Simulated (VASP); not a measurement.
OSZICAR of a VASP run on ZnS (space group F-43m):

### OSZICAR
```
       N       E                     dE             d eps       ncg     rms          rms(c)
DAV:   1    -0.516433279051E+03   -0.51643E+03   -0.67531E+03   416   0.106E+03
DAV:   2    -0.582892154394E+03   -0.66459E+02   -0.63679E+02   481   0.214E+02
DAV:   3    -0.586129975163E+03   -0.32378E+01   -0.32311E+01   496   0.516E+01
DAV:   4    -0.586155061461E+03   -0.25086E-01   -0.25083E-01   481   0.453E+00
DAV:   5    -0.874250525929E+01    0.57741E+03   -0.47546E+00   456   0.407E+01    0.839E+00
DAV:   6    -0.836867126984E+01    0.37383E+00   -0.82531E-01   459   0.985E+00    0.599E+00
DAV:   7    -0.835650811035E+01    0.12163E-01   -0.24849E-01   530   0.471E+00    0.429E+00
DAV:   8    -0.835949662397E+01   -0.29885E-02   -0.29190E-02   476   0.146E+00    0.281E+00
DAV:   9    -0.835688168680E+01    0.26149E-02   -0.17992E-03   466   0.421E-01    0.157E+00
DAV:  10    -0.835593294584E+01    0.94874E-03   -0.84674E-04   456   0.211E-01    0.819E-01
DAV:  11    -0.835573750506E+01    0.19544E-03   -0.29272E-04   494   0.149E-01    0.419E-01
DAV:  12    -0.835570202450E+01    0.35481E-04   -0.81732E-05   471   0.915E-02    0.221E-01
DAV:  13    -0.835570422613E+01   -0.22016E-05   -0.32807E-05   456   0.561E-02    0.119E-01
DAV:  14    -0.835571255226E+01   -0.83261E-05   -0.12552E-05   466   0.335E-02    0.663E-02
DAV:  15    -0.835571930515E+01   -0.67529E-05   -0.56292E-06   446   0.207E-02    0.373E-02
DAV:  16    -0.835572307331E+01   -0.37682E-05   -0.20755E-06   437   0.126E-02    0.220E-02
DAV:  17    -0.835572532800E+01   -0.22547E-05   -0.94641E-07   334   0.816E-03    0.132E-02
DAV:  18    -0.835572630738E+01   -0.97938E-06   -0.45242E-07   318   0.565E-03
   1 F= -.83557263E+01 E0= -.83557263E+01  d E =-.213249E-74
```

**Question.** Which electronic solver shows in the log?

**Answer.** It is blocked Davidson (ALGO = Normal, or the opening steps of other solvers). The INCAR had ALGO = Normal.

**Question.** Can the final energy be trusted as converged?

**Answer.** Only as far as self-consistency goes: the last step changed the energy by less than EDIFF. The log doesn't show whether the energy is converged with cutoff (270 eV here, lowered from the base run's 300 eV) or k-mesh. The run stopped with EDIFF = 1E-6, NELM = 100 (HSE06 screened hybrid, plane waves, VASP's PBE PAW potentials (set 64)).

The structure comes from a computed database's ZnS entry; how it stands against other phases isn't given here. The cell was not relaxed at this level. The run is one of a series of settings (ENCUT = 270 against the base run), some of them coarse on purpose.
